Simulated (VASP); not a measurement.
Set up this calculation in VASP 6.6.1, as the native input.

* Task: single point
* Functional: PBE
* Dispersion: D3(BJ)
* Potentials or basis: VASP PAW PBE potentials, release 64 (Ti_sv, S, Se)
* Cutoff: 520 eV
* k mesh: 15 × 15 × 1
* Occupations: gaussian, width 0.1 eV
* Spin: no spin polarisation
* Dipole correction: yes
* Further INCAR settings: ALGO = Fast; EDIFF = 1e-06; NBANDS = 19

The structure of TiSeS lies in POSCAR:

```
TiSeS
1.0
    3.4202897947      0.0000000000      0.0000000000
   -1.7101448974      2.9620578505      0.0000000000
    0.0000000000      0.0000000000     32.0000000000
Ti S Se
1 1 1
Direct
    0.0000000000      0.0000000000      0.5029365624
    0.3333333333      0.6666666667      0.5454187974
    0.6666666667      0.3333333333      0.4516446402
```

The cell was built by a generator and needn't be a form met in nature.

The input as run:

INCAR

```
SYSTEM = TiSeS
  PREC = Accurate
  ENCUT = 520
  EDIFF = 1E-6
  ISMEAR = 0
  SIGMA = 0.1
  LREAL = .False.
  LASPH = .True.
  NELM = 100
  ALGO = Fast
  ISIF = 2
  LWAVE = .False.
  LCHARG = .False.
  LDIPOL = .True.
  IDIPOL = 3
  DIPOL = 0.5 0.5 0.500
  GGA = PE
  IVDW = 12
  NBANDS = 19
```

KPOINTS

```
Automatic mesh
0
Gamma
  15 15 1
  0 0 0
```

Potentials or basis: VASP PAW PBE potentials, release 64 (Ti_sv, S, Se).

Run with:

```console
$ cat potpaw_PBE.64/Ti_sv/POTCAR potpaw_PBE.64/S/POTCAR potpaw_PBE.64/Se/POTCAR > POTCAR
$ mpirun -np 1 vasp_std > vasp.out
```

It gave:

```json
{"Largest force": "0.011 eV/Å", "Band gap on the k mesh": "none (metal or under the smearing width)", "Dispersion energy per atom": "-0.293 eV"}
```

It took 8 min on 1 thread of Intel(R) Xeon(R) Platinum 8259CL CPU @ 2.50GHz (Skylake/Cascade Lake), on a shared host, peak memory 0.57 GiB.
